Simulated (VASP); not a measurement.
Computed with PBEsol GGA, VASP's PBE PAW potentials (set 64) (plane waves; VASP 6.6.1).

Gaps are without spin-orbit coupling.

- volume per atom = 12.62 Å^3/atom
- band gap (over mesh and band path) = 2.53 eV
- smallest direct gap (over mesh and band path) = 3.44 eV

Task: Which relaxed crystal gives these values?
A) SrO, Fm-3m (225)
B) PbSe, Cmcm (63)
C) LiMgBN2, I-4m2 (119)
D) GaP, F-43m (216)

Result: C, LiMgBN2, I-4m2 (119)
